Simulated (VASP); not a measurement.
# BiB: what each functional gives, and what it costs, part 2 of 8

How does the gap of BiB depend on the functional? The cell is invented: it takes the structure of COD entry 9008835, BP (space group 216 there), with some of its atoms replaced by other elements, volume scaled by an estimate. It may not be a known or stable phase. LASPH is on for some levels and off for others; the table marks which.

VASP 6.6.1, plane waves and PAW; the level of theory is named at each step.

So far. Step 2 (Rough relaxation of the start cell): It ends with forces that vanish by symmetry and a pressure of 0.23 GPa. Step 3 (Second relaxation): It ends with forces that vanish by symmetry and a pressure of -0.27 GPa. The relaxed cell has a = 5.523 Å (conventional setting).

**4. Bands with PBE, k 4×4×4**

Level of this step: PBE; plane waves and PAW (Bi_d, B); invented cell (VASP).

The mesh alone shows little of the dispersion and can miss band extrema, so KPOINTS_OPT adds a path through the symmetry points after the self-consistent cycle.

INCAR

```
SYSTEM = BiB
PREC = Accurate
ENCUT = 420
EDIFF = 1E-06
NELM = 100
ISMEAR = 0
SIGMA = 0.02
LREAL = .FALSE.
ALGO = Normal
GGA = PE
NBANDS = 21
LORBIT = 11
LWAVE = .FALSE.
LCHARG = .FALSE.
KPAR = 4
```

POSCAR

```
BiB
1.0
    0.0000000000      2.7613761270      2.7613761270
    2.7613761270      0.0000000000      2.7613761270
    2.7613761270      2.7613761270      0.0000000000
Bi B
1 1
Direct
    0.2500000000      0.2500000000      0.2500000000
    0.0000000000      0.0000000000      0.0000000000
```

KPOINTS

```
Automatic mesh
0
Gamma
4 4 4
0 0 0
```

KPOINTS_OPT

```
Line mode
16
Line-mode
Reciprocal
  0.00000000   0.00000000   0.00000000 GAMMA
  0.50000000   0.00000000   0.50000000 X

  0.50000000   0.00000000   0.50000000 X
  0.50000000   0.25000000   0.75000000 W

  0.50000000   0.25000000   0.75000000 W
  0.37500000   0.37500000   0.75000000 K

  0.37500000   0.37500000   0.75000000 K
  0.00000000   0.00000000   0.00000000 GAMMA

  0.00000000   0.00000000   0.00000000 GAMMA
  0.50000000   0.50000000   0.50000000 L

  0.50000000   0.50000000   0.50000000 L
  0.62500000   0.25000000   0.62500000 U

  0.62500000   0.25000000   0.62500000 U
  0.50000000   0.25000000   0.75000000 W

  0.50000000   0.25000000   0.75000000 W
  0.50000000   0.50000000   0.50000000 L

  0.50000000   0.50000000   0.50000000 L
  0.37500000   0.37500000   0.75000000 K

  0.62500000   0.25000000   0.62500000 U
  0.50000000   0.00000000   0.50000000 X
```

PAW data sets: Bi_d and B (PBE family, release 64).

On the command line:

```console
$ mpirun -np 4 vasp_std
```

Numbers of over 12 decimals in the logs are rounded to 6 here.

The program printed:

```text
[... set-up lines as in an earlier step ...]
 entering main loop
       N       E                     dE             d eps       ncg     rms          rms(c)
DAV:   1     0.142572660661E+03    0.14257E+03   -0.81543E+03   344   0.867E+02
DAV:   2     0.138936449572E+01   -0.14118E+03   -0.13415E+03   362   0.269E+02
DAV:   3    -0.926425933548E+01   -0.10654E+02   -0.10581E+02   394   0.733E+01
DAV:   4    -0.950069048822E+01   -0.23643E+00   -0.23628E+00   409   0.116E+01
DAV:   5    -0.951000385136E+01   -0.93134E-02   -0.93127E-02   468   0.217E+00    0.388E+00
DAV:   6    -0.879783385953E+01    0.71217E+00   -0.11759E+00   442   0.634E+00    0.144E+00
DAV:   7    -0.877929545265E+01    0.18538E-01   -0.14082E-01   401   0.157E+00    0.786E-01
DAV:   8    -0.877872362589E+01    0.57183E-03   -0.19774E-02   399   0.110E+00    0.108E-01
DAV:   9    -0.877882220554E+01   -0.98580E-04   -0.26191E-03   475   0.473E-01    0.563E-02
DAV:  10    -0.877895161463E+01   -0.12941E-03   -0.27686E-04   389   0.992E-02    0.261E-02
DAV:  11    -0.877900187357E+01   -0.50259E-04   -0.69651E-05   406   0.599E-02    0.732E-03
DAV:  12    -0.877900259265E+01   -0.71908E-06   -0.33797E-06   409   0.105E-02
   1 F= -.87790026E+01 E0= -.87790026E+01  d E =-.736686E-09
 Start KPOINTS_OPT (optional k-point list driver)
k-point batch [1-8\160]
       N       E                     dE             ncg
DAV:   1     0.146094809623E+03   -0.70812E+03      336
DAV:   2    -0.102705406905E+04   -0.11731E+04      351
DAV:   3    -0.112133068182E+04   -0.94277E+02      366
DAV:   4    -0.112364183461E+04   -0.23112E+01      394
DAV:   5    -0.112372214110E+04   -0.80306E-01      446
DAV:   6    -0.112372564583E+04   -0.35047E-02      466
DAV:   7    -0.112372566936E+04   -0.23532E-04      459
DAV:   8    -0.112372566966E+04   -0.29444E-06      312
[...]
k-point batch [153-160\160]
       N       E                     dE             ncg
DAV:   1     0.708804038087E+01   -0.46021E+04      341
DAV:   2    -0.116265489452E+04   -0.11697E+04      349
DAV:   3    -0.125233893656E+04   -0.89684E+02      420
DAV:   4    -0.125438700429E+04   -0.20481E+01      440
DAV:   5    -0.125444430259E+04   -0.57298E-01      433
DAV:   6    -0.125444851840E+04   -0.42158E-02      504
DAV:   7    -0.125444853860E+04   -0.20199E-04      436
DAV:   8    -0.125444853889E+04   -0.28901E-06      384
```

Elapsed: 9.2 s, on 4 MPI ranks of AMD EPYC 9R45, shared host; peak memory 0.51 GiB; 35 s of CPU time.

OUTCAR, selected parts (step 4):

```text
  LATTYP: Found a face centered cubic cell.
 ALAT       =     5.5227522540

The static configuration has the point symmetry T_d .

 Found      8 irreducible k-points:

   k-points           NKPTS =      8   k-points in BZ     NKDIM =      8   number of bands    NBANDS=     21

   dimension x,y,z NGX =    28 NGY =   28 NGZ =   28
   dimension x,y,z NGXF=    56 NGYF=   56 NGZF=   56

   ENCUT  =  420.0 eV  30.87 Ry    5.56 a.u.   6.53  6.53  6.53*2*pi/ulx,y,z

   NELECT =      18.0000    total number of electrons

 E-fermi :   7.0401

 k-point     1 :       0.0000    0.0000    0.0000
  band No.  band energies     occupation
    ...
      5     -16.0727      2.00000
      6      -7.0446      2.00000
      7       6.9648      2.00000
      8       6.9648      2.00000
      9       6.9648      2.00000
     10       7.1124      0.00000
     11       9.7222      0.00000
     12       9.7222      0.00000
     13       9.7222      0.00000
     14      13.1427      0.00000
    ...

 k-point     2 :       0.2500    0.0000    0.0000
  band No.  band energies     occupation
    ...
      5     -16.0683      2.00000
      6      -6.2902      2.00000
      7       2.3019      2.00000
      8       5.9950      2.00000
      9       5.9950      2.00000
     10       7.6576      0.00000
     11      10.8066      0.00000
     12      10.8066      0.00000
     13      11.6714      0.00000
     14      14.8324      0.00000
    ...

  Total       -0.1000201     -0.1000201     -0.1000201     -0.0000000     -0.0000000     -0.0000000
  in kB       -3.8053192     -3.8053192     -3.8053192     -0.0000000     -0.0000000     -0.0000000
  external PRESSURE =      -3.8053192 kB  Pullay stress =       0.0000000 kB

  energy-cutoff  :      420.00
  volume of cell :       42.11
      direct lattice vectors                 reciprocal lattice vectors
     0.000000000  2.761376127  2.761376127    -0.181069140  0.181069140  0.181069140
     2.761376127  0.000000000  2.761376127     0.181069140 -0.181069140  0.181069140
     2.761376127  2.761376127  0.000000000     0.181069140  0.181069140 -0.181069140

 POSITION                                       TOTAL-FORCE (eV/Angst)
 -----------------------------------------------------------------------------------
      1.38069      1.38069      1.38069         0.000000      0.000000     -0.000000
      0.00000      0.00000      0.00000        -0.000000     -0.000000      0.000000
 -----------------------------------------------------------------------------------
    total drift:                                0.000000      0.000000      0.000000

  FREE ENERGIE OF THE ION-ELECTRON SYSTEM (eV)
  ---------------------------------------------------
  free  energy   TOTEN  =        -8.7790025926 eV

  energy  without entropy=       -8.7790025919  energy(sigma->0) =       -8.77900259

 total charge
# of ion       s       p       d       tot
------------------------------------------
    1        1.411   1.610   9.957  12.978
    2        0.649   1.015   0.000   1.664
--------------------------------------------------
tot          2.060   2.625   9.957  14.642

[... 1 part as in an earlier step ...]

[... 7 further parts left out ...]
```

Spin-orbit coupling is off here; with elements this heavy it splits and shifts levels by tenths of an eV or more.

This step gave:

```yaml
scf_cycles: 12
bands: 21
irreducible_k_points: 8
free_energy_toten: -8.779 eV
fermi_energy: 7.040 eV
pressure: -0.3805 GPa
least_gap_on_mesh_and_path: 0.1474 eV
least_direct_gap_on_mesh_and_path: 0.1476 eV
```

Electronic bands along the path, in eV, zero at the valence-band top; v1 is the highest filled band, c1 the lowest empty one:

```
          point     v3     v2     v1    c1    c2    c3    c4
              Γ   0.00   0.00   0.00  0.15  2.76  2.76  2.76
0.47 of the way  -4.17  -2.06  -2.06  1.16  2.50  5.49  5.49
              X  -7.74  -3.40  -3.40  0.87  0.97  8.31  8.52
0.53 of the way  -7.58  -4.02  -3.80  2.06  2.12  6.92  7.20
              W  -7.43  -4.46  -4.07  3.26  3.88  4.95  6.06
0.47 of the way  -7.44  -4.63  -3.55  2.32  3.65  5.78  6.64
              K  -7.46  -4.75  -2.91  1.29  3.60  6.97  7.20
0.47 of the way  -5.34  -3.35  -1.11  1.87  4.14  4.32  4.52
              Γ   0.00   0.00   0.00  0.15  2.76  2.76  2.76
0.47 of the way  -4.35  -0.89  -0.89  0.74  3.77  3.77  4.52
              L  -7.59  -1.58  -1.58  0.34  4.12  4.12  6.00
0.47 of the way  -7.40  -3.54  -2.10  1.63  3.76  5.11  6.37
              U  -7.46  -4.75  -2.91  1.29  3.60  6.97  7.20
0.47 of the way  -7.44  -4.66  -3.43  2.12  3.64  5.95  6.76
              W  -7.43  -4.46  -4.07  3.26  3.88  4.95  6.06
0.47 of the way  -7.32  -4.10  -2.64  2.30  3.55  5.20  6.92
              L  -7.59  -1.58  -1.58  0.34  4.12  4.12  6.00
0.47 of the way  -7.40  -3.54  -2.10  1.63  3.76  5.11  6.37
              K  -7.46  -4.75  -2.91  1.29  3.60  6.97  7.20
      jump to U  -7.46  -4.75  -2.91  1.29  3.60  6.97  7.20
0.53 of the way  -7.67  -3.94  -3.29  1.00  1.77  7.79  8.07
              X  -7.74  -3.40  -3.40  0.87  0.97  8.31  8.52
```

Of the projections kept (Bi, B), the largest for each band there; the rest of the weight can lie on other orbitals:

```
point       v3       v2       v1       c1       c2       c3       c4
    Γ   B 0.54   B 0.54   B 0.54   B 0.63  Bi 0.81  Bi 0.81  Bi 0.81
    X   B 0.60  Bi 0.60  Bi 0.60  Bi 0.58  Bi 0.50   B 0.90   B 0.55
    W   B 0.63  Bi 0.69  Bi 0.60   B 0.73   B 0.72  Bi 0.66  Bi 0.99
    K   B 0.61  Bi 0.66  Bi 0.59  Bi 0.52   B 0.68  Bi 0.52  Bi 0.64
    Γ   B 0.54   B 0.54   B 0.54   B 0.63  Bi 0.81  Bi 0.81  Bi 0.81
    L  Bi 0.52  Bi 0.55  Bi 0.55   B 0.56  Bi 0.70  Bi 0.70   B 0.76
```

The electronic bands as a text plot (rows in eV, shown from -7.7 to 6.1 only):

```
    5.9 |    +        ++  ++            +++  +  + +     +   +
    5.3 |            ++    ++          +    +    +  ++     +
    4.7 |   +               ++++      +    +      ++  +   +
    4.1 |  +             +++++       ++++++  ++   ++   +++ ++
    3.5 | +          ++++     +++   ++     ++  ++++ ++++  +  +
    3.0 |+          +++         +++++            + +          +
    2.4 | +++++     +  +                            +
    1.8 |  +   +   +      +++++             ++  +    ++    ++  +
    1.2 | + ++  +++     ++     ++          +  ++       +  +  ++++
    0.7 |+    ++++               + ++++++ +              +      +
    0.1 |*                      **+*     +              +
   -0.5 |**                   ** *  **
   -1.1 |  *                 *  *  *  **
   -1.7 | * *              **  *        ****           ****
   -2.2 |  * *            *   * *   *      ***       *** * *
   -2.8 |     **        **                    **      *   * ***
   -3.4 |   *   ****   *     * *            *   *  **          **
   -4.0 |          ****     * *      *           **  *     *   *
   -4.6 |    *       ****  *                 ********       ***
   -5.1 |     *          **  *        *
   -5.7 |
   -6.3 |      *            *          *
   -6.9 |                  *            *
   -7.4 |       ***********              ************************
         Γ       X    W  K        Γ      L     U  W     L   K|U X
```

The gap is 0.15 eV, direct at Γ.

**5. Bands with LDA, k 4×4×4**

This step: LDA; plane waves and PAW (Bi_d, B); invented cell (VASP 6.6.1).

LDA, the lowest rung, knows the local density alone.

Edit INCAR of step 4 so:

```diff
@@ -9,3 +9,3 @@
 ALGO = Normal
-GGA = PE
+GGA = CA
 NBANDS = 21
```

POSCAR is that of step 4.

KPOINTS is that of step 4.

KPOINTS_OPT is that of step 4.

On the command line:

```console
$ mpirun -np 4 vasp_std
```

The program printed:

```text
[banner, memory and clock lines left out]
running    4 mpi-ranks, on    1 nodes
 distrk:  each k-point on    1 cores,    4 groups
 distr:  one band on    1 cores,    1 groups

 POSCAR found type information on POSCAR BiB
 POSCAR found :  2 types and       2 ions
|                                                                             |
|               ----> ADVICE to this user running VASP <----                  |
|                                                                             |
|     You enforced a specific xc type in the INCAR file but a different       |
|     [... a line on the potential file left out ...]
|     I HOPE YOU KNOW WHAT YOU ARE DOING!                                     |
|                                                                             |

 LDA part: xc-table for (Slater(with rela. corr.)+CA(PZ))
 , standard interpolation
 POSCAR, INCAR and KPOINTS ok, starting setup
 FFT: planning ... GRIDC
 FFT: planning ... GRID_SOFT
 FFT: planning ... GRID
 WAVECAR not read
 entering main loop
       N       E                     dE             d eps       ncg     rms          rms(c)
DAV:   1     0.141454423511E+03    0.14145E+03   -0.81271E+03   344   0.865E+02
DAV:   2    -0.319725972618E-01   -0.14149E+03   -0.13427E+03   362   0.268E+02
DAV:   3    -0.106005121886E+02   -0.10569E+02   -0.10496E+02   394   0.731E+01
DAV:   4    -0.108333054730E+02   -0.23279E+00   -0.23264E+00   409   0.115E+01
DAV:   5    -0.108424966838E+02   -0.91912E-02   -0.91905E-02   460   0.216E+00    0.376E+00
DAV:   6    -0.101358386151E+02    0.70666E+00   -0.11788E+00   482   0.709E+00    0.142E+00
DAV:   7    -0.101059344686E+02    0.29904E-01   -0.12014E-01   406   0.151E+00    0.755E-01
DAV:   8    -0.100955705811E+02    0.10364E-01   -0.16070E-02   416   0.740E-01    0.972E-02
DAV:   9    -0.100954482218E+02    0.12236E-03   -0.14674E-03   472   0.298E-01    0.521E-02
DAV:  10    -0.100954673895E+02   -0.19168E-04   -0.13289E-04   420   0.825E-02    0.136E-02
DAV:  11    -0.100954671668E+02    0.22278E-06   -0.11352E-05   472   0.369E-02    0.384E-03
DAV:  12    -0.100954671229E+02    0.43885E-07   -0.68688E-07   276   0.814E-03
   1 F= -.10095467E+02 E0= -.10095467E+02  d E =-.498266E-15
 Start KPOINTS_OPT (optional k-point list driver)
k-point batch [1-8\160]
       N       E                     dE             ncg
DAV:   1     0.120349969371E+03   -0.73386E+03      336
DAV:   2    -0.105465997914E+04   -0.11750E+04      356
DAV:   3    -0.114877109899E+04   -0.94111E+02      366
DAV:   4    -0.115106885086E+04   -0.22978E+01      402
DAV:   5    -0.115115107163E+04   -0.82221E-01      454
DAV:   6    -0.115115405918E+04   -0.29876E-02      456
DAV:   7    -0.115115407665E+04   -0.17471E-04      459
DAV:   8    -0.115115407686E+04   -0.20416E-06      283
[...]
k-point batch [153-160\160]
       N       E                     dE             ncg
DAV:   1    -0.197572408568E+02   -0.46290E+04      341
DAV:   2    -0.119061079016E+04   -0.11709E+04      344
DAV:   3    -0.127994825396E+04   -0.89337E+02      415
DAV:   4    -0.128201685774E+04   -0.20686E+01      448
DAV:   5    -0.128207534317E+04   -0.58485E-01      425
DAV:   6    -0.128207973245E+04   -0.43893E-02      512
DAV:   7    -0.128207975467E+04   -0.22215E-04      428
DAV:   8    -0.128207975501E+04   -0.34704E-06      408
```

The job ended after 9 s (4 MPI ranks; peak memory 0.48 GiB; 34 s of CPU time).

OUTCAR, selected parts (step 5):

```text
   NELECT =      18.0000    total number of electrons

 E-fermi :   6.8353

 k-point     1 :       0.0000    0.0000    0.0000
  band No.  band energies     occupation
    ...
      5     -16.1986      2.00000
      6      -7.3317      2.00000
      7       6.6953      2.00000
      8       6.6953      2.00000
      9       6.6953      2.00000
     10       6.9384      0.00000
     11       9.4081      0.00000
     12       9.4081      0.00000
     13       9.4081      0.00000
     14      12.6673      0.00000
    ...

  Total       -1.2464605     -1.2464605     -1.2464605      0.0000000      0.0000000     -0.0000000
  in kB      -47.4222760    -47.4222760    -47.4222760      0.0000000      0.0000000     -0.0000000
  external PRESSURE =     -47.4222760 kB  Pullay stress =       0.0000000 kB

 POSITION                                       TOTAL-FORCE (eV/Angst)
 -----------------------------------------------------------------------------------
      1.38069      1.38069      1.38069        -0.000000     -0.000000     -0.000000
      0.00000      0.00000      0.00000         0.000000      0.000000      0.000000
 -----------------------------------------------------------------------------------
    total drift:                                0.000000      0.000000      0.000000

  FREE ENERGIE OF THE ION-ELECTRON SYSTEM (eV)
  ---------------------------------------------------
  free  energy   TOTEN  =       -10.0954671229 eV

  energy  without entropy=      -10.0954671229  energy(sigma->0) =      -10.09546712

[... 8 parts as in an earlier step ...]

[... 9 further parts left out ...]
```

The PAW data sets were made with PBE, though LDA sets exist; this is a small mismatch. At this level the cell is under a tension of 4.7 GPa, so at these settings it is away from equilibrium.

Numbers from this step:

| Item | Value |
| --- | --- |
| free energy (TOTEN) | -10.10 eV |
| Fermi energy | 6.835 eV |
| pressure | -4.742 GPa |
| least gap on mesh and path | 0.2431 eV |
| least direct gap on mesh and path | 0.2431 eV |

The electronic bands at the labelled points (eV, zero at the valence-band top; v1 is the highest filled band, c1 the lowest empty one):

```
          point     v3     v2     v1    c1    c2    c3    c4
              Γ   0.00   0.00   0.00  0.24  2.71  2.71  2.71
0.47 of the way  -4.11  -2.07  -2.07  1.10  2.48  5.44  5.44
              X  -7.65  -3.42  -3.42  0.83  0.88  8.13  8.41
0.53 of the way  -7.48  -4.06  -3.83  2.00  2.08  6.85  7.07
              W  -7.32  -4.51  -4.10  3.23  3.81  4.94  5.92
0.47 of the way  -7.33  -4.67  -3.58  2.28  3.60  5.73  6.52
              K  -7.36  -4.80  -2.92  1.24  3.55  6.91  7.10
0.47 of the way  -5.30  -3.38  -1.11  1.87  4.10  4.25  4.43
              Γ   0.00   0.00   0.00  0.24  2.71  2.71  2.71
0.47 of the way  -4.32  -0.90  -0.90  0.75  3.73  3.73  4.45
              L  -7.56  -1.59  -1.59  0.36  4.07  4.07  5.85
0.47 of the way  -7.36  -3.56  -2.11  1.61  3.69  5.06  6.27
              U  -7.36  -4.80  -2.92  1.24  3.55  6.91  7.10
0.47 of the way  -7.34  -4.70  -3.46  2.07  3.59  5.90  6.63
              W  -7.32  -4.51  -4.10  3.23  3.81  4.94  5.92
0.47 of the way  -7.26  -4.12  -2.65  2.29  3.47  5.14  6.84
              L  -7.56  -1.59  -1.59  0.36  4.07  4.07  5.85
0.47 of the way  -7.36  -3.56  -2.11  1.61  3.69  5.06  6.27
              K  -7.36  -4.80  -2.92  1.24  3.55  6.91  7.10
      jump to U  -7.36  -4.80  -2.92  1.24  3.55  6.91  7.10
0.53 of the way  -7.58  -3.96  -3.31  0.95  1.71  7.66  7.98
              X  -7.65  -3.42  -3.42  0.83  0.88  8.13  8.41
```

Of the projections kept (Bi, B), the largest for each band there; the rest of the weight can lie on other orbitals:

```
point       v3       v2       v1       c1       c2       c3       c4
    Γ   B 0.54   B 0.54   B 0.54   B 0.63  Bi 0.80  Bi 0.80  Bi 0.80
    X   B 0.59  Bi 0.60  Bi 0.60  Bi 0.57  Bi 0.50   B 0.90   B 0.56
    W   B 0.62  Bi 0.69  Bi 0.60   B 0.74   B 0.73  Bi 0.66  Bi 0.99
    K   B 0.60  Bi 0.66  Bi 0.59  Bi 0.52   B 0.69  Bi 0.51  Bi 0.63
    Γ   B 0.54   B 0.54   B 0.54   B 0.63  Bi 0.80  Bi 0.80  Bi 0.80
    L  Bi 0.52  Bi 0.56  Bi 0.56   B 0.56  Bi 0.69  Bi 0.69   B 0.76
```

The electronic bands as a text plot (rows in eV, shown from -7.6 to 6.0 only):

```
    5.7 |    +         +   +      +    ++++  +    +     +
    5.1 |   +        ++    ++               +    ++ ++     +
    4.6 |                 ++++++      +    +       +  ++ ++
    4.0 |  +          +  +   +       +++++++ ++   ++   +++ +++
    3.4 | +          ++++     +++   ++      +  ++++ +++   +
    2.9 |+          ++          ++++             + ++         +
    2.3 | +++++     +  +                             +
    1.7 | ++   +   +      ++++++            ++  +     +    ++  +
    1.1 |   ++  +++     ++      +   +      +  ++       + ++  ++++
    0.6 |+    ++++               + + ++++++             +       +
    0.0 |*                      **+*
   -0.6 |**                   ****  **
   -1.1 |  *                 *     *  **
   -1.7 | * *              **  *        ****           ****
   -2.3 |  * *            *   * *   *      ***       *** * *
   -2.8 |     **        **                    **          * ***
   -3.4 |   *   ***    *     * *     *      *   *  ** *        **
   -4.0 |          ****     * *                  **  *     *   *
   -4.5 |    *      *****  *                 * ******       * *
   -5.1 |     *          **  *        *       *              *
   -5.7 |
   -6.2 |      *            *          *
   -6.8 |                  *            *
   -7.4 |       ***********              ************************
         Γ       X    W  K        Γ      L     U  W     L   K|U X
```

The gap is 0.24 eV, direct at Γ. Against PBE that is +0.10 eV; the cost is about the same.

(Part 2 of 8 ends here.)

[Lines on the potential files, build, host, timing and source positions are cut from VASP's logs without a mark.]

[Logs are printed without paths, hosts, clocks, repeated set-up lines and the standing remarks that a program may print on its own settings, such as how far it seeks lower states.]

[Hosts, paths, dates, database ids (printed as entryN), source tags and the programs' standing remarks are cut or masked in the printed files.]

[A measured line is paired with the nearest computed mode of its activity, which favours agreement.]

[In band tables of VASP the shares of atoms and orbitals are scaled to a sum of 1 inside the atoms' spheres.]
